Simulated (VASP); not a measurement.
The cell holds one MoSe$_{2}$ (2H layered) monolayer, with vacuum along c. Ionisation potential and electron affinity count from the cell's own band edges, surface states included.

Consider the following.

```yaml
crystal:
  lattice:
    - [3.28461, 0.00000, 0.00000]
    - [-1.64230, 2.84455, 0.00000]
    - [0.00000, 0.00000, 18.97490]
  atoms:
    - { symbol: Mo, position: [0.66667, 0.33333, 0.50000] }
    - { symbol: Se, position: [0.33333, 0.66667, 0.58832] }
    - { symbol: Se, position: [0.33333, 0.66667, 0.41168] }
```

Computed with PBE GGA with D3 dispersion (Becke-Johnson damping), VASP's PBE PAW potentials (set 64) (plane waves; VASP 6.6.1). Run with 400 eV cut-off, 12×12×1 Γ-centred mesh, Gaussian smearing of 0.050 eV, potentials Mo_sv Se.

Question: Predict its energy to cut it from the bulk, per area, ionisation potential, electron affinity, band gap (on the k-mesh).

Answer: 
```yaml
energy_to_cut_it_from_the_bulk_per_area: 34.5 meV/Å²
ionisation_potential: 5.28 eV
electron_affinity: 3.73 eV
band gap (on the k-mesh): 1.55 eV
```

The cell is a sheet with vacuum, built from MoSe2 (2H layered).
